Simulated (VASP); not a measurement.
All values below come from HSE06 screened hybrid, VASP's PBE PAW potentials (set 64) (plane waves; VASP).

VASP input:

File POSCAR:
```
Ga33As31
1.0
 11.5222104216   0.0000000000   0.0000000000
  0.0000000000  11.5222104216   0.0000000000
  0.0000000000   0.0000000000  11.5222104216
Ga As
33 31
Cartesian
  5.7326088452  11.5123578417   0.0035013555
  8.6511004889   2.8998349450  11.5163331529
  8.6339555123  11.5127492811   2.8920558099
  0.0017747211  11.5075501902   0.0004893160
  2.8735398667   2.8441179438  11.5186297057
  5.7809359696   5.7704021275  11.5211098961
  8.6644929453   8.6481985718  11.5183898387
  2.8763367139  11.5072559164   2.8580139117
  5.6912225379   2.8165711075   2.8340795429
  7.2121816996   4.4409605501   4.3088266190
  8.6969321133   5.7293018349   2.8348113496
  5.7711503902  11.5055697826   5.7573729929
  8.6867275092   2.8216553393   5.8249051786
  8.6672424040  11.5098924988   8.6474399840
  0.0253531803   5.7814359022  11.5004383662
  2.8803153723   8.6384118206   0.0049420788
  0.0101239130   2.8986903909   2.8736936767
  2.8715359238   5.7665796907   2.8993035073
  5.7813492437   8.6262808042   2.8923199324
 11.5182797463  11.5133182536   5.7925355817
  2.8586902562   2.8907208973   5.7705743177
  5.6923938467   5.7156018449   5.8265691148
  8.6344990277   8.6279676996   5.7453418453
  2.8732867387  11.5079229440   8.6520123808
  5.7581075960   2.8906150681   8.6649669932
  8.6272233049   5.7665923962   8.6521372666
  0.0106123280   8.6508608246   2.8611539122
  0.0068982437   5.7711355139   5.7453919335
  2.8797526022   8.6429216921   5.7939712548
  0.0021647076   2.8446472926   8.6492801882
  2.8590638892   5.7831161481   8.6673862576
  5.7339887498   8.6414543962   8.6469015626
 11.5203491848   8.6404950673   8.6466229026
  7.2183973871   1.4502140709   1.4424124871
 10.1333805349   4.3242977318   1.3929749362
 10.0829293706   1.4495023440   4.3053903053
  1.4390815440   1.4349159607   1.4431680641
  4.3185078049   4.3425791739   1.4392889564
  7.2122085878   7.2088913331   1.4334508172
 10.0825467917  10.0884321179   1.4425045910
  4.3106201974   1.4378695780   4.3462317526
 10.0958321503   7.2129764314   4.3138601197
  7.1838680152   1.4412269046   7.2098650843
 10.0847251624   4.3429714752   7.2031898392
 10.0800852754   1.4359535392  10.0857836376
  1.4459445400   7.2091388878   1.4402142798
  4.3281639933  10.0712538329   1.4492900507
  1.4385192716   4.3224289940   4.3227464159
  4.3204062711   7.2027285659   4.3250006638
  7.2030032059  10.0774546165   4.3216069592
  1.4372322165   1.4342078402   7.2046124738
  4.2712062390   4.3049933190   7.2550566776
  7.1988386193   7.2005154500   7.2011031680
 10.0747082354  10.0721409452   7.1976553482
  4.3208656236   1.4351555294  10.0849009141
  7.2025871400   4.3237035464  10.0859294073
 10.0845733872   7.2087674370  10.0793112352
  1.4435340971  10.0917601712   4.3263928499
  1.4364602042   7.2073686038   7.2061724083
  4.3216037134  10.0880738290   7.2054660207
  1.4422819842   4.3240478865  10.0802287269
  4.3199803227   7.2057543905  10.0893279259
  7.2007587334  10.0917353651  10.0810273912
  1.4402275223  10.0774344860  10.0848833116
```

### INCAR
```
EDIFF = 1E-5
ISIF = 0
LASPH = .True.
LMAXMIX = 4   # l cut-off of mixed one-centre charges
ISMEAR = 0   # Gaussian
LCHARG = .False.
ISYM = 0
LWAVE = .False.
SIGMA = 0.05   # width (eV)
SYSTEM = Ga33As31
NELMIN = 4
NELM = 50
PREC = Normal
GGA = PE
LHFCALC = .True.
HFSCREEN = 0.2   # 1/Angstrom
NELECT = 252.0
ALGO = Normal
ENCUT = 400   # plane-wave cut-off (eV)
PRECFOCK = Fast
AEXX = 0.25
LREAL = Auto
```

File KPOINTS:
```
Automatic mesh
0
Gamma
1 1 1
0 0 0
```

POTCAR, in this order: Ga As (PBE.64 set). Program: vasp_gam. Read from the step before: WAVECAR.

What will the output report for the largest plane-wave count and the FFT grid (NGX, NGY, NGZ)?

```json
{
 "largest_plane_wave_count": "13913",
 "FFT grid (NGX, NGY, NGZ)": "56 × 56 × 56"
}
```

The cell is a supercell with a defect, built from GaAs (zinc blende): Ga_As, charge +2. The cell's shape comes from a PBE relaxation. The run is not spin-polarised, so no state with unpaired spins was tried.
